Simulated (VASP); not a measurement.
A convergence study with VASP on InP (zinc blende): one setting is varied, all else stays as given below, so the limit is that of these other settings. The Γ-centred k-mesh is too coarse for ε∞ in this small direct-gap crystal and makes it far too high, so only its change with the cut-off is meaningful here. The Γ mode is the transverse optical one, without LO–TO splitting.

```
InP
1.0
    0.00000     2.93500     2.93500
    2.93500     0.00000     2.93500
    2.93500     2.93500     0.00000
In P
1 1
Direct
  0.00000   0.00000   0.00000
  0.25000   0.25000   0.25000
```

All values below come from PBE GGA, VASP's PBE PAW potentials (set 64) (plane waves; VASP 6.6.1). The tightest run used: 600 eV cut-off, 7×7×7 Γ-centred mesh, Gaussian smearing of 0.010 eV, potentials In_d P.

```csv
setting,mean ε∞,highest Γ mode (cm⁻¹),plane waves
ENCUT = 200,17.80,298.1,331
ENCUT = 300,17.53,300.6,609
ENCUT = 400,17.46,300.4,941
```

Question: These are the cheaper rows. Estimate the results at ENCUT = 600, and how far the last row shown lies from them.

Answer: 
```json
[
 {"quantity": "mean ε∞", "tightest run": "17.46", "last row shown is off by": "0.00"},
 {"quantity": "highest Γ mode (cm⁻¹)", "tightest run": "300.4", "last row shown is off by": "0.0"}
]
```

The compound is InP in the zinc blende structure. The cell was not relaxed at this level.
